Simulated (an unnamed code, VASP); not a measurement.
**Nb (Nb(100)): VASP beside the unnamed code**

Wanted: the spread between two codes on one cell, functional and k mesh.

Program: the unnamed code. Level of theory: plane waves, with VASP 6.6.1 beside it; band structure at r2SCAN. Results are calculated unless marked as measured.

### 1. Set-up

The cell holds 7 atoms: 7 Nb. Its edges and angles: a = 3.300 Å, b = 3.300 Å, c = 27.900 Å, α = 90.0°, β = 90.0°, γ = 90.0°. Vacuum lies along c.

### 2. VASP: band structure, r2SCAN

Levels along a path test the potential and the projectors away from the mesh points.

Lines of VASP's logs that name or quote its potential files are left out.

File INCAR:

```
SYSTEM = Nb
PREC = Normal
ENCUT = 300
EDIFF = 1E-06
NELM = 120
ISMEAR = -1
SIGMA = 0.1
LREAL = .FALSE.
ALGO = Normal
METAGGA = R2SCAN
LASPH = .TRUE.
NBANDS = 58
LORBIT = 11
LWAVE = .FALSE.
LCHARG = .TRUE.
IDIPOL = 3
LDIPOL = .TRUE.
DIPOL = 0.5 0.5 0.5
LVHAR = .TRUE.
LVACPOTAV = .TRUE.
LELF = .TRUE.
NEDOS = 1500
```

File POSCAR:

```
Nb
1.0
    3.3000000000      0.0000000000      0.0000000000
    0.0000000000      3.3000000000      0.0000000000
    0.0000000000      0.0000000000     27.9000000000
Nb
7
Direct
    0.0000000000      0.0000000000      0.3225806452
    0.5000000000      0.5000000000      0.3817204301
    0.0000000000      0.0000000000      0.4408602151
    0.5000000000      0.5000000000      0.5000000000
    0.0000000000      0.0000000000      0.5591397849
    0.5000000000      0.5000000000      0.6182795699
    0.0000000000      0.0000000000      0.6774193548
```

File KPOINTS:

```
Automatic mesh
0
Gamma
12 12 1
0 0 0
```

File KPOINTS_OPT:

```
Line mode
14
Line-mode
Reciprocal
  0.50000000   0.50000000   0.00000000 M
  0.00000000   0.00000000   0.00000000 GAMMA

  0.00000000   0.00000000   0.00000000 GAMMA
  0.00000000   0.50000000   0.00000000 X

  0.00000000   0.50000000   0.00000000 X
  0.50000000   0.50000000   0.00000000 M
```

PAW data sets: Nb_pv (PBE family, release 64).

Started as:

```console
$ mpirun -np 2 vasp_std
```

Numbers of over 12 decimals in the logs are rounded to 6 here.

Log:

```text
[banner, memory and clock lines left out]
running    2 mpi-ranks, on    1 nodes
 distrk:  each k-point on    2 cores,    1 groups
 distr:  one band on    1 cores,    2 groups

 POSCAR found type information on POSCAR Nb
 POSCAR found :  1 types and       7 ions
|                                                                             |
|               ----> ADVICE to this user running VASP <----                  |
|                                                                             |
|     You enforced a specific xc type in the INCAR file but a different       |
|     [... a line on the potential file left out ...]
|     I HOPE YOU KNOW WHAT YOU ARE DOING!                                     |
|                                                                             |

 LDA part: xc-table for (None), standard interpolation
 POSCAR, INCAR and KPOINTS ok, starting setup
 FFT: planning ... GRIDC
 FFT: planning ... GRID_SOFT
 FFT: planning ... GRID
 WAVECAR not read
 entering main loop
       N       E                     dE             d eps       ncg     rms          rms(c)
DAV:   1     0.569428966935E+03    0.56943E+03   -0.32163E+04  3936   0.844E+02
DAV:   2    -0.153536814989E+03   -0.72297E+03   -0.69052E+03  3460   0.488E+02
DAV:   3    -0.195360376976E+03   -0.41824E+02   -0.38573E+02  4824   0.104E+02
DAV:   4    -0.197809747248E+03   -0.24494E+01   -0.23757E+01  4904   0.265E+01
DAV:   5    -0.197895912681E+03   -0.86165E-01   -0.85329E-01  5248   0.510E+00    0.655E+01
DAV:   6    -0.209786068005E+03   -0.11890E+02   -0.90838E+01  5238   0.672E+01    0.316E+01
DAV:   7    -0.274190692878E+03   -0.64405E+02   -0.68746E+02  5662   0.107E+02    0.388E+01
DAV:   8    -0.195471842433E+03    0.78719E+02   -0.18904E+02  4960   0.649E+01    0.253E+01
DAV:   9    -0.178749206077E+03    0.16723E+02   -0.33757E+01  5238   0.352E+01    0.144E+01
DAV:  10    -0.173574806999E+03    0.51744E+01   -0.82139E+00  5032   0.137E+01    0.137E+01
DAV:  11    -0.172495483402E+03    0.10793E+01   -0.85565E-01  5080   0.483E+00    0.121E+01
DAV:  12    -0.172398683643E+03    0.96800E-01   -0.45729E-02  4832   0.152E+00    0.114E+01
DAV:  13    -0.172411205206E+03   -0.12522E-01   -0.29795E-03  5046   0.372E-01    0.114E+01
DAV:  14    -0.171956698484E+03    0.45451E+00   -0.31507E-02  4904   0.129E+00    0.104E+01
[...]
DAV:  64    -0.169603422191E+03   -0.10543E-04   -0.27513E-07  2210   0.436E-03    0.617E-04
DAV:  65    -0.169603412039E+03    0.10152E-04   -0.19689E-07  2210   0.321E-03    0.746E-04
DAV:  66    -0.169603416432E+03   -0.43934E-05   -0.46162E-08  2036   0.172E-03    0.696E-05
DAV:  67    -0.169603413279E+03    0.31531E-05   -0.26327E-08  1898   0.117E-03    0.456E-04
DAV:  68    -0.169603415852E+03   -0.25730E-05   -0.30465E-08  1862   0.151E-03    0.181E-04
DAV:  69    -0.169603413625E+03    0.22267E-05   -0.87409E-08  2000   0.221E-03    0.558E-04
DAV:  70    -0.169603415221E+03   -0.15955E-05   -0.10663E-07  2024   0.273E-03    0.426E-04
DAV:  71    -0.169603414964E+03    0.25714E-06   -0.23127E-07  2070   0.386E-03
|                                                                             |
|           W    W    AA    RRRRR   N    N  II  N    N   GGGG   !!!           |
|           W    W   A  A   R    R  NN   N  II  NN   N  G    G  !!!           |
|           W    W  A    A  R    R  N N  N  II  N N  N  G       !!!           |
|           W WW W  AAAAAA  RRRRR   N  N N  II  N  N N  G  GGG   !            |
|           WW  WW  A    A  R   R   N   NN  II  N   NN  G    G                |
|           W    W  A    A  R    R  N    N  II  N    N   GGGG   !!!           |
|                                                                             |
|     Did not find any points to average over, which means that no vacuum     |
|     field-free region was found. Please increase the size of  your cell     |
|     in the dimension of the dipole correction to obtain accurate            |
|     workfunction values.                                                    |
|                                                                             |

   1 F= -.16960341E+03 E0= -.16945482E+03  d E =-.297188E+00
 Start KPOINTS_OPT (optional k-point list driver)
k-point batch [1-28\42]
       N       E                     dE             ncg
DAV:   1    -0.173611059444E+05   -0.45200E+05     3960
DAV:   2    -0.376197258906E+05   -0.20259E+05     3368
DAV:   3    -0.389265383967E+05   -0.13068E+04     4944
DAV:   4    -0.390138282467E+05   -0.87290E+02     4728
DAV:   5    -0.390181606446E+05   -0.43324E+01     5264
DAV:   6    -0.390183552534E+05   -0.19461E+00     5224
DAV:   7    -0.390183672427E+05   -0.11989E-01     5392
DAV:   8    -0.390183677038E+05   -0.46119E-03     4744
DAV:   9    -0.390183677388E+05   -0.34969E-04     4312
DAV:  10    -0.390183677401E+05   -0.13248E-05     3280
DAV:  11    -0.390183677404E+05   -0.21824E-06     3080
k-point batch [29-42\42]
       N       E                     dE             ncg
DAV:   1     0.109955267625E+04   -0.38912E+05     1968
DAV:   2    -0.802342997437E+04   -0.91230E+04     1706
DAV:   3    -0.859998978810E+04   -0.57656E+03     2496
DAV:   4    -0.863188502563E+04   -0.31895E+02     2432
DAV:   5    -0.863286026903E+04   -0.97524E+00     2608
DAV:   6    -0.863289647633E+04   -0.36207E-01     2608
DAV:   7    -0.863289764680E+04   -0.11705E-02     2600
DAV:   8    -0.863289770180E+04   -0.55000E-04     2328
DAV:   9    -0.863289770451E+04   -0.27119E-05     1880
DAV:  10    -0.863289770473E+04   -0.22348E-06     1552
```

From OUTCAR (step 2):

```text
ion  position               nearest neighbor table
   1  0.000  0.000  0.323-   2 2.86   2 2.86   2 2.86   2 2.86   3 3.30
   2  0.500  0.500  0.382-   1 2.86   1 2.86   1 2.86   1 2.86   3 2.86   3 2.86   3 2.86   3 2.86
                             4 3.30
   3  0.000  0.000  0.441-   4 2.86   4 2.86   4 2.86   4 2.86   2 2.86   2 2.86   2 2.86   2 2.86
                             5 3.30   1 3.30
   4  0.500  0.500  0.500-   3 2.86   5 2.86   3 2.86   5 2.86   3 2.86   5 2.86   3 2.86   5 2.86
                             2 3.30   6 3.30
   5  0.000  0.000  0.559-   4 2.86   4 2.86   4 2.86   4 2.86   6 2.86   6 2.86   6 2.86   6 2.86
                             3 3.30   7 3.30
   6  0.500  0.500  0.618-   7 2.86   7 2.86   7 2.86   7 2.86   5 2.86   5 2.86   5 2.86   5 2.86
                             4 3.30
   7  0.000  0.000  0.677-   6 2.86   6 2.86   6 2.86   6 2.86   5 3.30

  LATTYP: Found a simple tetragonal cell.
 ALAT       =     3.3000000000
 C/A-ratio  =     8.4545454545

 Subroutine GETGRP returns: Found 16 space group operations
 (whereof 16 operations were pure point group operations)

The static configuration has the point symmetry D_4h.

 Found     28 irreducible k-points:

   k-points           NKPTS =     28   k-points in BZ     NKDIM =     28   number of bands    NBANDS=     58

   dimension x,y,z NGX =    14 NGY =   14 NGZ =  120
   dimension x,y,z NGXF=    28 NGYF=   28 NGZF=  240

   ENCUT  =  300.0 eV  22.05 Ry    4.70 a.u.   4.66  4.66 39.40*2*pi/ulx,y,z

   NELECT =      77.0000    total number of electrons

 k-points in reciprocal lattice and weights: Automatic mesh
   0.00000000  0.00000000  0.00000000       0.007
   0.08333333  0.00000000  0.00000000       0.028
   0.16666667  0.00000000  0.00000000       0.028
   0.25000000  0.00000000  0.00000000       0.028
   0.33333333  0.00000000  0.00000000       0.028
   0.41666667  0.00000000  0.00000000       0.028
   0.50000000  0.00000000  0.00000000       0.014
   0.08333333  0.08333333  0.00000000       0.028
   0.16666667  0.08333333  0.00000000       0.056
[...]
0.50000000  0.41666667  0.00000000       0.028
   0.50000000  0.50000000  0.00000000       0.007

 dipolmoment           0.000000      0.000000     -0.000000 electrons x Angstroem

 average (electrostatic) potential at core
       1 -45.4090       2 -44.5473       3 -44.4145       4 -44.3860       5 -44.4145
       6 -44.5473       7 -45.4090

 E-fermi :   0.1000

 k-point     1 :       0.0000    0.0000    0.0000
  band No.  band energies     occupation
    ...
     30      -2.5988      2.00000
     31      -2.4122      2.00000
     32      -1.2139      2.00000
     33       0.1528      0.74172
     34       0.1826      0.60894
     35       0.2495      0.36614
     36       0.2971      0.24444
     37       0.2971      0.24444
     38       0.3460      0.15740
     39       0.3460      0.15740
    ...

 k-point     2 :       0.0833    0.0000    0.0000
  band No.  band energies     occupation
    ...
     33      -0.1245      1.80828
     34       0.0603      1.19586
     35       0.0874      1.06274
     36       0.0889      1.05523
     37       0.1193      0.90341
     38       0.3207      0.19820
     39       0.3290      0.18377
     40       0.4611      0.05259
     41       0.5817      0.01605
     42       0.6149      0.01153
    ...

 k-point     3 :       0.1667    0.0000    0.0000
  band No.  band energies     occupation
    ...
     35      -0.3504      1.97810
     36      -0.1382      1.83090
     37      -0.0130      1.51169
     38       0.0179      1.38875
     39       0.1434      0.78593
     40       0.2605      0.33457
     41       0.7970      0.00188
     42       0.8816      0.00081
     43       0.9481      0.00041
     44       0.9488      0.00041
    ...

  Total       -3.9318485     -3.9318485     -2.1794208      0.0000000      0.0000000     -0.0000000
  in kB      -20.7336265    -20.7336265    -11.4926344      0.0000000      0.0000000     -0.0000000
  external PRESSURE =     -17.6532958 kB  Pullay stress =       0.0000000 kB

  energy-cutoff  :      300.00
  volume of cell :      303.83
      direct lattice vectors                 reciprocal lattice vectors
     3.300000000  0.000000000  0.000000000     0.303030303  0.000000000  0.000000000
     0.000000000  3.300000000  0.000000000     0.000000000  0.303030303  0.000000000
     0.000000000  0.000000000 27.900000000     0.000000000  0.000000000  0.035842294

 POSITION                                       TOTAL-FORCE (eV/Angst)
 -----------------------------------------------------------------------------------
      0.00000      0.00000      9.00000         0.000000      0.000000      0.937006
      1.65000      1.65000     10.65000         0.000000     -0.000000     -0.934007
      0.00000      0.00000     12.30000         0.000000     -0.000000     -0.437213
      1.65000      1.65000     13.95000         0.000000      0.000000      0.000000
      0.00000      0.00000     15.60000         0.000000     -0.000000      0.437213
      1.65000      1.65000     17.25000        -0.000000      0.000000      0.934007
      0.00000      0.00000     18.90000        -0.000000      0.000000     -0.937006
 -----------------------------------------------------------------------------------
    total drift:                                0.000000      0.000000      0.000000

  FREE ENERGIE OF THE ION-ELECTRON SYSTEM (eV)
  ---------------------------------------------------
  free  energy   TOTEN  =      -169.6034149637 eV

  energy  without entropy=     -169.3062274050  energy(sigma->0) =     -169.45482118

 vacuum level on the upper side and lower side of the slab         3.815         3.815

 total charge
# of ion       s       p       d       tot
------------------------------------------
    1        0.397   6.165   2.986   9.549
    2        0.436   6.326   3.124   9.887
    3        0.430   6.319   3.164   9.913
    4        0.433   6.317   3.168   9.918
    5        0.430   6.319   3.164   9.913
    6        0.436   6.326   3.124   9.887
    7        0.397   6.165   2.986   9.549
--------------------------------------------------
tot          2.960  43.939  21.718  68.617

[... 3 further parts left out ...]
```

This run has no spin polarisation. Its electron count is odd, so without a moment it is a metal by construction.

[end of part 1 of 2]

[Lines on the potential files, build, host, timing and source positions are cut from VASP's logs without a mark.]

[Logs are printed without paths, hosts, clocks, repeated set-up lines and the standing remarks that a program may print on its own settings, such as how far it seeks lower states.]

[Hosts, paths, dates, database ids (printed as entryN), source tags and the programs' standing remarks are cut or masked in the printed files.]
